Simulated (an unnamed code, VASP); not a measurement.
# Cross-check of LiTi between VASP and the unnamed code

Wanted: the spread between two codes on one cell, functional and k mesh. The cell is generated by rule, not measured, and may not be a known phase. The cell is taken from a series of runs on this material, whose earlier steps may have relaxed, scaled, displaced or heated it; both programs get it as it stands.

Calculated with the unnamed code; plane waves, with VASP 6.6.1 beside it; LDA.

The structure was built from a prototype and need not be the compound's stable phase.

### Step 1. Set-up

Symmetry: P4/nmm, No. 129, tetragonal system. Conventional cell: a = 2.741 Å, b = 2.741 Å, c = 9.130 Å, α = 90.00°, β = 90.00°, γ = 90.00°. Nearest to Ti lie 8 Ti at 2.70 to 2.74 Å. Nearest to Li lie 4 Li at 2.74 Å. Farther neighbours are not listed.

Structure file:

```cif
data_structure
_symmetry_space_group_name_H-M 'P 1'
_symmetry_Int_Tables_number 1
_cell_length_a 2.7411
_cell_length_b 2.7411
_cell_length_c 9.1304
_cell_angle_alpha 90.000
_cell_angle_beta 90.000
_cell_angle_gamma 90.000
_cell_volume 68.61
loop_
_atom_site_label
_atom_site_type_symbol
_atom_site_fract_x
_atom_site_fract_y
_atom_site_fract_z
_atom_site_occupancy
Ti1 Ti 0.00000 0.50000 0.89734 1
Ti2 Ti 0.50000 0.00000 0.10266 1
Li3 Li 0.00000 0.50000 0.36809 1
Li4 Li 0.50000 0.00000 0.63191 1
```

### Step 2. VASP: relaxation of cell and atoms, LDA

The relaxed volume is the usual yardstick between codes: in a stiff, nearly cubic crystal its relative difference is about their pressure difference at one cell divided by the bulk modulus.

Lines of VASP's logs that name or quote its potential files are left out.

File INCAR:

```
SYSTEM = LiTi
PREC = Accurate
ENCUT = 750
EDIFF = 1E-07
NELM = 120
ISMEAR = 1
SIGMA = 0.15
LREAL = .FALSE.
ALGO = Normal
GGA = PW92
NBANDS = 21
LASPH = .TRUE.
LORBIT = 11
LWAVE = .FALSE.
LCHARG = .FALSE.
ISIF = 3
IBRION = 2
NSW = 80
EDIFFG = -0.005
GGA_COMPAT = .FALSE.
NELMIN = 4
KPAR = 2
```

File POSCAR:

```
LiTi
1.0
    2.7411470000      0.0000000000      0.0000000000
    0.0000000000      2.7411470000      0.0000000000
    0.0000000000      0.0000000000      9.1304360000
Ti Li
2 2
Direct
    0.0000000000      0.4999998176      0.8973369946
    0.5000000000      0.9999998176      0.1026630054
    0.0000000000      0.4999998176      0.3680863652
    0.5000000000      0.9999998176      0.6319136348
```

File KPOINTS:

```
Automatic mesh
0
Gamma
12 12 4
0 0 0
```

Potentials, in the order of the species: Ti_sv and Li_sv (LDA family, release 64).

Run with:

```
$ mpirun -np 2 vasp_std
```

Numbers of over 12 decimals in the logs are rounded to 6 here.

The log of the run:

```text
[banner, memory and clock lines left out]
running    2 mpi-ranks, on    1 nodes
 distrk:  each k-point on    1 cores,    2 groups
 distr:  one band on    1 cores,    1 groups

 POSCAR found type information on POSCAR TiLi
 POSCAR found :  2 types and       4 ions
|                                                                             |
|               ----> ADVICE to this user running VASP <----                  |
|                                                                             |
|     You enforced a specific xc type in the INCAR file but a different       |
|     [... a line on the potential file left out ...]
|     I HOPE YOU KNOW WHAT YOU ARE DOING!                                     |
|                                                                             |

 LDA part: xc-table for (Slater(with rela. corr.)+PW92), standard interpolation
 POSCAR, INCAR and KPOINTS ok, starting setup
 FFT: planning ... GRIDC
 FFT: planning ... GRID_SOFT
 FFT: planning ... GRID
 WAVECAR not read
 entering main loop
       N       E                     dE             d eps       ncg     rms          rms(c)
DAV:   1     0.357197798140E+03    0.35720E+03   -0.18556E+04  3528   0.205E+03
DAV:   2     0.238437012636E+02   -0.33335E+03   -0.32632E+03  3573   0.551E+02
DAV:   3    -0.180391513533E+02   -0.41883E+02   -0.40311E+02  6798   0.139E+02
DAV:   4    -0.226317989194E+02   -0.45926E+01   -0.45643E+01  5364   0.487E+01
DAV:   5    -0.229611488978E+02   -0.32935E+00   -0.32921E+00  5707   0.103E+01    0.125E+01
DAV:   6    -0.210201977202E+02    0.19410E+01   -0.99919E+00  5004   0.289E+01    0.412E+00
DAV:   7    -0.208009274228E+02    0.21927E+00   -0.24062E+00  5143   0.759E+00    0.255E+00
DAV:   8    -0.207334264823E+02    0.67501E-01   -0.50303E-01  5146   0.518E+00    0.144E+00
DAV:   9    -0.207454581762E+02   -0.12032E-01   -0.86506E-02  5150   0.313E+00    0.190E-01
DAV:  10    -0.207462836629E+02   -0.82549E-03   -0.81636E-03  5208   0.864E-01    0.107E-01
DAV:  11    -0.207464028704E+02   -0.11921E-03   -0.12047E-03  5100   0.345E-01    0.303E-02
DAV:  12    -0.207463757193E+02    0.27151E-04   -0.15551E-04  4856   0.121E-01    0.290E-02
DAV:  13    -0.207463758683E+02   -0.14897E-06   -0.32026E-05  4380   0.469E-02    0.328E-03
DAV:  14    -0.207463759192E+02   -0.50907E-07   -0.35523E-06  5591   0.188E-02    0.307E-03
DAV:  15    -0.207463758493E+02    0.69918E-07   -0.45049E-07  3592   0.627E-03
   1 F= -.20746376E+02 E0= -.20744962E+02  d E =-.207464E+02
[...]
2 F= -.20746507E+02 E0= -.20745130E+02  d E =-.131429E-03
[...]
3 F= -.20746515E+02 E0= -.20745131E+02  d E =-.139021E-03
[...]
4 F= -.20746515E+02 E0= -.20745130E+02  d E =-.138915E-03
[...]
5 F= -.20746523E+02 E0= -.20745125E+02  d E =-.784287E-05
 ZBRENT: can't locate minimum, use default step
 trial-energy change:   -0.000008  1 .order   -0.000008   -0.000009   -0.000007
 step:   3.8348(harm=  5.1113)  dis= 0.00134  next Energy=   -20.746537 (dE=-0.227E-04)
 bond charge predicted
       N       E                     dE             d eps       ncg     rms          rms(c)
DAV:   1    -0.207466354027E+02   -0.11284E-03   -0.14411E-02  4314   0.219E+00    0.132E-01
DAV:   2    -0.207466093288E+02    0.26074E-04   -0.33486E-03  4196   0.534E-01    0.602E-02
DAV:   3    -0.207465384867E+02    0.70842E-04   -0.45861E-04  5147   0.122E-01    0.336E-02
DAV:   4    -0.207465232931E+02    0.15194E-04   -0.86728E-05  5362   0.799E-02    0.129E-02
DAV:   5    -0.207465263510E+02   -0.30579E-05   -0.11998E-05  5111   0.268E-02    0.711E-03
DAV:   6    -0.207465289797E+02   -0.26288E-05   -0.61992E-06  5054   0.103E-02    0.332E-03
DAV:   7    -0.207465294237E+02   -0.44391E-06   -0.12444E-06  5318   0.604E-03    0.734E-04
DAV:   8    -0.207465294477E+02   -0.24023E-07   -0.76532E-08  2170   0.214E-03
   6 F= -.20746529E+02 E0= -.20745095E+02  d E =-.146831E-04
 curvature:  -2.37 expect dE=-0.495E-05 dE for cont linesearch -0.609E-06
 trial: gam= 0.00000 g(F)=  0.202E-05 g(S)=  0.640E-07 ort =-0.153E-05 (trialstep = 0.153E+01)
 search vector abs. value=  0.209E-05
 reached required accuracy - stopping structural energy minimisation
```

OUTCAR, selected parts (step 2):

```text
ion  position               nearest neighbor table
   1  0.000  0.500  0.897-   2 2.70   2 2.70   2 2.70   2 2.70
   2  0.500  1.000  0.103-   1 2.70   1 2.70   1 2.70   1 2.70
   3  0.000  0.500  0.368-
   4  0.500  1.000  0.632-

  LATTYP: Found a simple tetragonal cell.
 ALAT       =     2.7411470000
 C/A-ratio  =     3.3308815616

 Subroutine GETGRP returns: Found 16 space group operations
 (whereof  8 operations were pure point group operations)

The static configuration has the point symmetry D_2d.
 The point group associated with its full space group is D_4h.

 Found     84 irreducible k-points:

   k-points           NKPTS =     84   k-points in BZ     NKDIM =     84   number of bands    NBANDS=     21

   dimension x,y,z NGX =    24 NGY =   24 NGZ =   84
   dimension x,y,z NGXF=    48 NGYF=   48 NGZF=  168

   ENCUT  =  750.0 eV  55.12 Ry    7.42 a.u.   6.12  6.12 20.39*2*pi/ulx,y,z

   NELECT =      30.0000    total number of electrons

 k-points in reciprocal lattice and weights: Automatic mesh
   0.00000000  0.00000000  0.00000000       0.002
   0.08333333  0.00000000  0.00000000       0.007
   0.16666667  0.00000000  0.00000000       0.007
   0.25000000  0.00000000  0.00000000       0.007
   0.33333333  0.00000000  0.00000000       0.007
   0.41666667  0.00000000  0.00000000       0.007
   0.50000000  0.00000000  0.00000000       0.003
   0.08333333  0.08333333  0.00000000       0.007
   0.16666667  0.08333333  0.00000000       0.014
[...]
0.50000000  0.41666667  0.50000000       0.007
   0.50000000  0.50000000  0.50000000       0.002

 average (electrostatic) potential at core
       1 -75.8182       2 -75.8182       3 -63.4150       4 -63.4150

 E-fermi :   4.6314

 k-point     1 :       0.0000    0.0000    0.0000
  band No.  band energies     occupation
    ...
     12       1.0384      2.00000
     13       1.8471      2.00000
     14       2.8524      2.00000
     15       3.0116      2.00000
     16       4.6011      1.33446
     17       5.0176     -0.00165
     18       6.1638     -0.00000
     19       6.1638     -0.00000
     20       7.1562     -0.00000
     21       7.6724      0.00000

 k-point     2 :       0.0833    0.0000    0.0000
  band No.  band energies     occupation
    ...
     12       1.1678      2.00000
     13       1.9462      2.00000
     14       2.9431      2.00000
     15       3.0829      2.00000
     16       4.6587      0.69854
     17       5.0667     -0.00032
     18       6.0813     -0.00000
     19       6.1782     -0.00000
     20       6.8368     -0.00000
     21       7.4493     -0.00000

 k-point     3 :       0.1667    0.0000    0.0000
  band No.  band energies     occupation
    ...
     12       1.5038      2.00000
     13       2.2319      2.00000
     14       3.2090      2.00000
     15       3.2925      2.00000
     16       4.6675      0.60574
     17       5.3106     -0.00000
     18       5.8855     -0.00000
     19       6.2023     -0.00000
     20       6.4236     -0.00000
     21       7.0411     -0.00000

  Total       -0.0015657     -0.0015657     -0.0006380      0.0000000      0.0000000      0.0000000
  in kB       -0.0366985     -0.0366985     -0.0149533      0.0000000      0.0000000      0.0000000
  external PRESSURE =      -0.0294501 kB  Pullay stress =       0.0000000 kB

  energy-cutoff  :      750.00
  volume of cell :       68.36
      direct lattice vectors                 reciprocal lattice vectors
     2.737174443  0.000000000  0.000000000     0.365340252  0.000000000 -0.000000000
     0.000000000  2.737174443  0.000000000     0.000000000  0.365340252  0.000000000
     0.000000000  0.000000000  9.123794364    -0.000000000  0.000000000  0.109603522

 POSITION                                       TOTAL-FORCE (eV/Angst)
 -----------------------------------------------------------------------------------
      0.00000      1.36859      8.18667         0.000000      0.000000      0.003328
      1.36859      2.73717      0.93712        -0.000000      0.000000     -0.003328
      0.00000      1.36859      3.35853         0.000000     -0.000000      0.003148
      1.36859      2.73717      5.76527        -0.000000     -0.000000     -0.003148
 -----------------------------------------------------------------------------------
    total drift:                                0.000000      0.000521      0.000000

  FREE ENERGIE OF THE ION-ELECTRON SYSTEM (eV)
  ---------------------------------------------------
  free  energy   TOTEN  =       -20.7465294477 eV

  energy  without entropy=      -20.7422260137  energy(sigma->0) =      -20.74509497

 reached required accuracy - stopping structural energy minimisation

 total charge
# of ion       s       p       d       tot
------------------------------------------
    1        2.272   6.113   2.007  10.392
    2        2.272   6.113   2.007  10.392
    3        2.040   0.064   0.000   2.104
    4        2.040   0.064   0.000   2.104
--------------------------------------------------
tot          8.623  12.356   4.015  24.993

[... 3 further parts left out ...]
```

The run keeps the 16 symmetry operations of its start, so it cannot find a distortion of lower symmetry.

### Step 3. The unnamed code: relaxation of cell and atoms, LDA

The unnamed code runs on its default PAW (the set named soft_2) files.

The same cell, functional (in two slightly different forms), mesh and smearing now go to the unnamed code, which takes its cutoff from its data sets.

File input.yaml:

```yaml
crystal:
  lattice:
    - [2.7411469048, 0.0, 0.0]
    - [0.0, 2.7411469048, 0.0]
    - [0.0, 0.0, 9.1304359496]
  atoms:
    - { symbol: Ti, position: [0.0, 0.5, 0.8973370151] }
    - { symbol: Ti, position: [0.5, 0.0, 0.1026629849] }
    - { symbol: Li, position: [0.0, 0.5, 0.3680863343] }
    - { symbol: Li, position: [0.5, 0.0, 0.6319136657] }
kpoints:
  mp_grid: { grid: [12, 12, 4] }
hamiltonian:
  xc: lda
scf:
  occupations: { method: methfessel_paxton, width: 0.15 }
output:
  forces: true
  stress: true
  eigenvalues: true
relax:
  adjacent_minimum: "off"
  f_tol: 0.001
  max_steps: 60
  cell: { stress_tol: 0.01 }
```

Run with:

```
$ dft run input.yaml --threads 8 --pin off --max-ram 14336MiB --backend cpu --events-out ev --progress --plain --runs-dir out
```

The log of the run:

```text
Engine: dft, x86_64-unknown-linux-gnu
Pseudopotentials: kind: paw
Pseudopotential: Ti, paw, valence charge 12, recommended cutoff 420 eV (normal), Ti.paw
Pseudopotential: Li, paw, valence charge 3, recommended cutoff 420 eV (normal), Li.paw
Functional definition: SPW92
  exchange = slater_x
  correlation = pw_c
Crystal: 4 atoms, lattice volume = 68.605 Å³
Basis set: ecut = 420 eV, 1379 PW (Γ)
Bands: 19, of which v1, the nominal top of the filled ones, is band 15 counted from 1 (14 counted from 0)
Symmetry: 16 space group operations
Space group: P4/nmm (ITA 129), of the structure as read, at distance tolerance 4.1e-5 Å
k-points: 84 of 576
Non-local potential: Ti, projectors of the file, l = 0: 3, l = 1: 2, l = 2: 3, l = 3: 1
Non-local potential: Li, projectors of the file, l = 0: 3, l = 1: 2, l = 2: 1
PAW form: soft (Blöchl's): semilocal exchange-correlation on the pseudo side does not see the compensation charge
PAW frozen core: Ti, regenerated for the run's functional, and the local potential with it (the file was generated under x = pbe(κ = 0.804, μ = 0.219515), c = pbe(β = 0.066725))
PAW one-centre angular grid: Ti, 590 points (default); XC on 64 Gauss nodes
PAW one-centre angular grid: Li, 110 points (default); XC on 64 Gauss nodes
Initial density: superposition of atomic densities (neutral atoms: chi_scale 0, normalization atom), corrected by the library's trained network
Initial wavefunctions: pseudopotential atomic-orbital guess
Functional: x = slater, c = lda
SCF iter   1: F=—  HF=-5303.520454 eV  |F-HF|=—  |Δ(HF+E_count)|=         —  Δρ=9.34e-3  dr2=6.28e-1  ethr=1.77e-3  ⟨swp⟩=4.2  Hψ=6040  notcnv=0
preconditioner: auto → Kerker (q_TF=auto, 2.377 Å⁻¹)  [metal: Δε(μ)=0.013 eV  Ē_g=2.672 eV  σ=0.150 eV  W_gap=0.07  n_scr=10 (ndim 8)  ℏωp=14.2 eV  f_vac=0.000  D(μ)=4.38/eV (n_scr^D=48)]
SCF iter   2: F=—  HF=-5303.482889 eV  |F-HF|=—  |Δ(HF+E_count)|=   3.76e-2  S|Δr|=    0.00e0  Δρ=5.04e-3  dr2=2.01e-1  ethr=1.77e-3  ⟨swp⟩=1.0  Hψ=2268  notcnv=0
SCF iter   3: F=—  HF=-5303.466235 eV  |F-HF|=—  |Δ(HF+E_count)|=   1.67e-2  S|Δr|=    0.00e0  Δρ=8.81e-4  dr2=4.11e-3  ethr=6.69e-4  ⟨swp⟩=1.3  Hψ=1617  notcnv=0
SCF iter   4: F=—  HF=-5303.465908 eV  |F-HF|=—  |Δ(HF+E_count)|=   3.27e-4  S|Δr|=    0.00e0  Δρ=3.09e-4  dr2=1.05e-4  ethr=1.37e-5  ⟨swp⟩=1.7  Hψ=1705  notcnv=0
SCF iter   5: F=—  HF=-5303.465893 eV  |F-HF|=—  |Δ(HF+E_count)|=   1.48e-5  S|Δr|=    0.00e0  Δρ=1.03e-4  dr2=1.16e-5  ethr=3.49e-7  ⟨swp⟩=2.2  Hψ=2100  notcnv=0
SCF iter   6: F=—  HF=-5303.465892 eV  |F-HF|=—  |Δ(HF+E_count)|=   1.09e-6  S|Δr|=    0.00e0  Δρ=2.18e-5  dr2=8.79e-7  ethr=3.88e-8  ⟨swp⟩=2.1  Hψ=2279  notcnv=0
SCF iter   7: F=-5303.465892 eV  HF=-5303.465892 eV  |F-HF|=5.69e-8  |Δ(HF+E_count)|=   1.58e-7  S|Δr|=    0.00e0  Δρ=4.46e-6  dr2=6.94e-8  ethr=3.33e-10  ⟨swp⟩=5.3  Hψ=6155  notcnv=0
SCF 1 converged in 7 iterations: F = -5303.465892 eV  dr2 = 6.94e-8
  greatest PAW one-centre occupation: 1.000 electrons in one spin orbital (limit 2), on the Li atom at site 3 (counted from 0), in its partial waves of l = 0
relax step   1: F+E_penalty+E_count = -5303.46589163 eV  Δ(F+E_penalty+E_count) = +0.000e0 eV  max|allowed force component| = 1.197e-2 eV/Å  Δτ_max = 0.0000 Å  P = -0.013 GPa  Ω = 68.605 Å³  (7 SCF iters, dr2 threshold 1.00e-7 eV, accepted)
[...]
relax step   2: F+E_penalty+E_count = -5303.46589845 eV  Δ(F+E_penalty+E_count) = -6.816e-6 eV  max|allowed force component| = 4.174e-3 eV/Å  Δτ_max = 0.0014 Å  P = +0.010 GPa  Ω = 68.634 Å³  energy of the carried Pulay correction = -3.488e-6 eV  (5 SCF iters, dr2 threshold 8.95e-9 eV, accepted)
[...]
relax step   3: F+E_penalty+E_count = -5303.46589991 eV  Δ(F+E_penalty+E_count) = -1.465e-6 eV  max|allowed force component| = 9.437e-4 eV/Å  Δτ_max = 0.0011 Å  P = +0.005 GPa  Ω = 68.641 Å³  energy of the carried Pulay correction = -4.333e-6 eV  (5 SCF iters, dr2 threshold 1.09e-9 eV, accepted)
[...]
relax step   4: F+E_penalty+E_count = -5303.46590496 eV  Δ(F+E_penalty+E_count) = -5.048e-6 eV  max|allowed force component| = 9.493e-4 eV/Å  Δτ_max = 0.0000 Å  P = +0.006 GPa  Ω = 68.641 Å³  stress off target by 7.31e-3 GPa  SCF on the basis re-selected at this cell (its energy is not comparable with the rows above)  (6 SCF iters)
basis re-selected at this cell: Δ(F+E_penalty+E_count) = -5.048e-6 eV, ΔP = +0.000 GPa vs the last step (what re-selecting the basis moved, of the pressure what is left beyond the Pulay correction that the steps carried, after the strain that the cell walked since its last selection, with what the two solves' SCF thresholds leave and, on support functions, any second-order correction that the steps lacked; it is no m [...]
SCF converged after 6 iterations
Stability not checked: this state was not tested for a lower state beside it, because cold or Methfessel-Paxton smearing, or corrected tetrahedra, fill the levels in a way that the test cannot read (fill_not_monotonic; see scf.lower_state_search)
Free energy (F): -5303.465905 eV
Harris-Foulkes:  -5303.465905 eV  (|F-HF|=1.82e-12)
Internal energy: -5303.461909 eV  (E = F + TS)
E sigma→0 (E₀):  -5303.464906 eV
Entropy (-TS):   -0.003996 eV (-0.999 meV/atom)
Fermi energy:    7.301344 eV
--- Per-component energies (eV) ---
  E_band       = -591.697962
  E_kinetic    = 591.688237
  E_local      = -4265.993475  (includes V_loc(G=0)·N_el)
  E_nonlocal   = -40.499843
  E_hartree    = 1880.595438
  E_xc         = -214.030364
  E_vxc        = -270.276007  (∫ρ·V_xc dr)
  E_paw        = -2036.062382  (= ΣΔE_a)
  E_vpaw       = -367.808051  (= ΣTr[D̂ρ^β])
  E_aug_tail   = 0.000235  (compensation charges beyond the density's cutoff)
  E_ewald      = -1219.811656
  E_core_change = 0.651901  (= ΣΔE_core)
  E_smearing   = -0.003996  (= −TS)
  E_closure    = 0.000000  (closes the sum)
  Σ components = -5303.465905   (vs F -5303.465905, Δ=0.00e0)
--- Forces (eV/Å), atoms counted from 1 ---
  atom   1  Ti     0.00000000     0.00000000    -0.00060427
  atom   2  Ti     0.00000000     0.00000000     0.00060427
  atom   3  Li     0.00000000     0.00000000     0.00094927
  atom   4  Li     0.00000000     0.00000000    -0.00094927
  max |Σ_I F_I| component: 2.17e-19 eV/Å
--- Stress (GPa, compression-positive) ---
        0.007315       0.000000       0.000000
        0.000000       0.007315       0.000000
        0.000000       0.000000       0.002262
  P = ⅓ Tr σ = 0.0056 GPa (0.056 kbar)
--- Band table (eV; the first three rows and the last of 84) ---
  k-point 0: bands = [... 11 lower, 3.7160, 4.5228, 5.5234, 5.6842, 7.2815, 7.6845, 8.8261, 8.8261]
  k-point 1: bands = [... 11 lower, 3.5710, 4.6175, 5.5235, 5.9230, 7.2815, 7.3719, 8.8262, 8.8262]
  k-point 2: bands = [... 11 lower, 3.4533, 4.6777, 5.5235, 6.3525, 6.8810, 7.2815, 8.8264, 8.8264]
  k-point 83: bands = [... 11 lower, 4.9165, 5.9544, 5.9544, 8.5286, 8.5286, 9.9088, 9.9088, 11.3582]
--- Relaxed structure (3 steps of the walk, 3 accepted, 1 SCFs on fresh bases) ---
  F+E_penalty+E_count = -5303.46590496 eV   max|allowed force component| = 9.493e-4 eV/Å   (the final SCF, on the basis selected at the relaxed cell)
  cell:  # Å, volume = 68.6406 Å³
    - [2.741649, 0.0, 0.0]
    - [0.0, 2.741649, 0.0]
    - [0.0, 0.0, 9.131821]
  atoms:
    - { symbol: Ti, position: [0, 0.5, 0.897478] }
    - { symbol: Ti, position: [0.5, 0, 0.102522] }
    - { symbol: Li, position: [0, 0.5, 0.367988] }
    - { symbol: Li, position: [0.5, 0, 0.632012] }
```

The job ended after 2.7 s (8 threads of Intel Xeon Platinum 8488C (Sapphire Rapids), shared host; peak memory 0.55 GiB).

### Step 4. Differences

Known differences besides the potentials themselves: the cutoff is 420 eV in the unnamed code and 750 eV in VASP; VASP's log shows a relativistic correction to its local exchange, the unnamed code's none; the unnamed code adds a Pulay correction to the stress that steers its cell, VASP none. Total energies have different zeros and are not compared.

Compared:

```
                                         quantity  unnamed  VASP  difference
                                      volume (Å³)   68.64  68.36     +0.42 %
edge a after relaxation, in the typed setting (Å)   2.742  2.737     +0.16 %
edge c after relaxation, in the typed setting (Å)   9.132  9.124     +0.09 %
```

### Step 5. Summary of results

| Property | Result |
| --- | --- |
| difference in volume (relaxation of cell and atoms, LDA) | 0.42 % |

**Reading.** The difference in volume is 0.42 % (relaxation of cell and atoms, LDA), within the 1.2 % picked in this series as the mark of a large difference, as far as the stopping tolerances let one tell. How closely two codes agree says nothing of how well the functional describes the real material.

[Lines on the potential files, build, host, timing and source positions are cut from VASP's logs without a mark.]

[Logs are printed without paths, hosts, clocks, repeated set-up lines and the standing remarks that a program may print on its own settings, such as how far it seeks lower states.]

[Hosts, paths, dates, database ids (printed as entryN), source tags and the programs' standing remarks are cut or masked in the printed files.]

[VASP runs that did not converge can be left out without a line of their own.]
